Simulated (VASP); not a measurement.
Output of a VASP run:

### OUTCAR
```
 ion  position               nearest neighbor table
   1  0.500  0.500  0.000-   5 2.07   5 2.07   4 2.93   4 2.93   4 2.93   4 2.93
   2  0.000  0.500  0.500-   5 2.07   5 2.07   4 2.93   4 2.93   4 2.93   4 2.93
   3  0.500  0.000  0.500-   5 2.07   5 2.07   4 2.93   4 2.93   4 2.93   4 2.93
   4  0.000  0.000  0.000-   1 2.93   2 2.93   3 2.93   2 2.93   3 2.93   1 2.93   2 2.93   2 2.93
                             1 2.93   3 2.93   3 2.93   1 2.93
   5  0.500  0.500  0.500-   1 2.07   2 2.07   3 2.07   1 2.07   3 2.07   2 2.07
  LATTYP: Found a simple cubic cell.
 ALAT       =     4.1412975672
 Subroutine PRICEL returns:
 Original cell was already a primitive cell.
 Subroutine GETGRP returns: Found 48 space group operations
The static configuration has the point symmetry O_h .
The dynamic configuration has the point symmetry O_h .
 Subroutine INISYM returns: Found 48 space group operations
 Subroutine IBZKPT returns following result:
 Found     35 irreducible k-points:

 Following reciprocal coordinates:
            Coordinates               Weight
  0.000000  0.000000  0.000000      1.000000
  0.125000  0.000000  0.000000      6.000000
  0.250000  0.000000  0.000000      6.000000
  0.375000  0.000000  0.000000      6.000000
  0.500000  0.000000  0.000000      3.000000
  0.125000  0.125000  0.000000     12.000000
  0.250000  0.125000  0.000000     24.000000
  0.375000  0.125000  0.000000     24.000000
  0.500000  0.125000  0.000000     12.000000
  0.250000  0.250000  0.000000     12.000000
  0.375000  0.250000  0.000000     24.000000
  0.500000  0.250000  0.000000     12.000000
  0.375000  0.375000  0.000000     12.000000
  0.500000  0.375000  0.000000     12.000000
  0.500000  0.500000  0.000000      3.000000
  0.125000  0.125000  0.125000      8.000000
  0.250000  0.125000  0.125000     24.000000
  0.375000  0.125000  0.125000     24.000000
  0.500000  0.125000  0.125000     12.000000
  0.250000  0.250000  0.125000     24.000000
  0.375000  0.250000  0.125000     48.000000
  0.500000  0.250000  0.125000     24.000000
  0.375000  0.375000  0.125000     24.000000
  0.500000  0.375000  0.125000     24.000000
  0.500000  0.500000  0.125000      6.000000
  0.250000  0.250000  0.250000      8.000000
  0.375000  0.250000  0.250000     24.000000
  0.500000  0.250000  0.250000     12.000000
  0.375000  0.375000  0.250000     24.000000
  0.500000  0.375000  0.250000     24.000000
  0.500000  0.500000  0.250000      6.000000
  0.375000  0.375000  0.375000      8.000000
  0.500000  0.375000  0.375000     12.000000
  0.500000  0.500000  0.375000      6.000000
  0.500000  0.500000  0.500000      1.000000
   k-points           NKPTS =     35   k-points in BZ     NKDIM =     35   number of bands    NBANDS=     25
   number of dos      NEDOS =    601   number of ions     NIONS =      5
   total plane-waves  NPLWV =  32768
   dimension x,y,z NGX =    32 NGY =   32 NGZ =   32
   dimension x,y,z NGXF=    64 NGYF=   64 NGZF=   64
   ions per type =               3   1   1
   PREC   = accura    normal or accurate (medium, high low for compatibility)
   ISTART =      0    job   : 0-new  1-cont  2-samecut
   ICHARG =      2    charge: 1-file 2-atom 10-const
   ISPIN  =      1    spin polarized calculation?
   LNONCOLLINEAR =      F non collinear calculations
   LSORBIT =      F    spin-orbit coupling
   INIWAV =      1    electr: 0-lowe 1-rand  2-diag
   ENCUT  =  520.0 eV  38.22 Ry    6.18 a.u.   7.70  7.70  7.70*2*pi/ulx,y,z
   NELM   =    100;   NELMIN=  2; NELMDL= -5     # of ELM steps
   EDIFF  = 0.1E-06   stopping-criterion for ELM
   LREAL  =      F    real-space projection
   NLSPLINE    = F    spline interpolate recip. space projectors
   LMAXMIX     =    4 max onsite mixed and CHGCAR
   VOSKOWN=      0    Vosko Wilk Nusair interpolation
   EDIFFG = 0.1E-05   stopping-criterion for IOM
   NSW    =      0    number of steps for IOM
   NBLOCK =      1;   KBLOCK =      1    inner block; outer block
   IBRION =     -1    ionic relax: 0-MD 1-quasi-New 2-CG
   NFREE  =      0    steps in history (QN), initial steepest desc. (CG)
...
```

OSZICAR:
```
       N       E                     dE             d eps       ncg     rms          rms(c)
DAV:   1     0.515307441868E+03    0.51531E+03   -0.21767E+04  1766   0.198E+03
DAV:   2     0.244035107184E+02   -0.49090E+03   -0.48719E+03  1750   0.584E+02
DAV:   3    -0.451593638579E+02   -0.69563E+02   -0.68852E+02  3134   0.180E+02
DAV:   4    -0.514664182180E+02   -0.63071E+01   -0.62759E+01  2658   0.491E+01
DAV:   5    -0.517750493563E+02   -0.30863E+00   -0.30757E+00  2779   0.102E+01    0.248E+01
DAV:   6    -0.418534242927E+02    0.99216E+01   -0.74209E+01  2421   0.660E+01    0.606E+00
DAV:   7    -0.419557525634E+02   -0.10233E+00   -0.54590E+00  2287   0.151E+01    0.410E+00
DAV:   8    -0.419444188918E+02    0.11334E-01   -0.73729E-01  2486   0.486E+00    0.142E+00
DAV:   9    -0.419365293650E+02    0.78895E-02   -0.33194E-01  2660   0.298E+00    0.770E-01
DAV:  10    -0.419328615561E+02    0.36678E-02   -0.44493E-02  2504   0.150E+00    0.321E-01
DAV:  11    -0.419330001805E+02   -0.13862E-03   -0.47604E-03  2568   0.508E-01    0.559E-02
DAV:  12    -0.419330112564E+02   -0.11076E-04   -0.28583E-04  2682   0.104E-01    0.139E-02
DAV:  13    -0.419330105734E+02    0.68297E-06   -0.17207E-05  2571   0.289E-02    0.586E-03
DAV:  14    -0.419330100331E+02    0.54026E-06   -0.65651E-06  2752   0.235E-02    0.211E-03
DAV:  15    -0.419330100715E+02   -0.38344E-07   -0.79412E-07  2269   0.702E-03
   1 F= -.41933010E+02 E0= -.41933010E+02  d E =0.000000E+00
```

**OUTCAR**
```
------------------------ aborting loop because EDIFF is reached ----------------------------------------
  FORCE on cell =-STRESS in cart. coord.  units (eV):
  Direction    XX          YY          ZZ          XY          YZ          ZX
  --------------------------------------------------------------------------------------
  Total       -0.0095016     -0.0095016     -0.0095016      0.0000000     -0.0000000      0.0000000
  in kB       -0.2143373     -0.2143373     -0.2143373      0.0000000     -0.0000000      0.0000000
  external PRESSURE =      -0.2143373 kB  Pullay stress =       0.0000000 kB
  volume of cell :       71.02
      direct lattice vectors                 reciprocal lattice vectors
     4.141297567  0.000000000  0.000000000     0.241470212  0.000000000  0.000000000
     0.000000000  4.141297567  0.000000000     0.000000000  0.241470212  0.000000000
     0.000000000  0.000000000  4.141297567     0.000000000  0.000000000  0.241470212
  FREE ENERGIE OF THE ION-ELECTRON SYSTEM (eV)
  ---------------------------------------------------
  free  energy   TOTEN  =       -41.9330100715 eV

  energy  without entropy=      -41.9330100715  energy(sigma->0) =      -41.93301007

 total charge

# of ion       s       p       d       tot
------------------------------------------
    1        2.202   6.194   1.964  10.359
    2        2.202   6.194   1.964  10.359
    3        2.202   6.194   1.964  10.359
    4        0.409   0.399   0.000   0.809
    5        0.902   1.564   0.000   2.467
--------------------------------------------------
tot          7.917  20.546   5.891  34.354

 Electric field gradients after diagonalization (V/A^2)
 (convention: |V_zz| > |V_xx| > |V_yy|)
----------------------------------------------------------------------
 ion       V_xx      V_yy      V_zz     asymmetry (V_yy - V_xx)/ V_zz
----------------------------------------------------------------------
   1      59.716    59.716  -119.432       0.000
   2      59.716    59.716  -119.432       0.000
   3      59.716    59.716  -119.432       0.000
   4       0.000    -0.000    -0.000       1.693
   5       0.000     0.000     0.000      -0.189
```
(Selected blocks of OUTCAR.)

**POSCAR**
```
Ti3AlC
1
    4.1412975672     0.0000000000     0.0000000000
    0.0000000000     4.1412975672     0.0000000000
    0.0000000000     0.0000000000     4.1412975672
Ti Al C
3 1 1
Direct
  0.5000000000   0.5000000000   0.0000000000
  0.0000000000   0.5000000000   0.5000000000
  0.5000000000   0.0000000000   0.5000000000
  0.0000000000   0.0000000000   0.0000000000
  0.5000000000   0.5000000000   0.5000000000
```

Q: Write an INCAR and KPOINTS that could have produced this output.

A: This is not unique; one that fits is the input of the run itself, PBEsol GGA, plane waves, VASP's PBE PAW potentials (set 64).

**INCAR**
```
LASPH = .TRUE.
SYSTEM = Ti3AlC
LORBIT = 11
NELM = 100
ALGO = Normal   # blocked Davidson
GGA = PS   # PBEsol
NEDOS = 601   # DOS grid
LMAXMIX = 4   # l cut-off of mixed one-centre charges
ISMEAR = -5   # tetrahedra, Bloechl
PREC = Accurate
LREAL = .FALSE.   # projection in real space or not
EDIFF = 1E-7   # SCF stop (eV)
ENCUT = 520
LCHARG = .TRUE.
LWAVE = .FALSE.
ISIF = 2   # forces and stress, cell fixed
LEFG = .TRUE.
```

KPOINTS:
```
kpoints
0
gamma
8 8 8
0 0 0
```

POTCAR, in this order: Ti_sv Al C (PBE.64 set). Program: vasp_std.

For a metal the tetrahedron method with Blöchl corrections gives inexact stress and forces.

The structure comes from a computed database's Ti3AlC entry (Pm-3m); how it stands against other phases isn't given here. It was relaxed first. The electron count is odd and the run is not spin-polarised, which forces a metal.
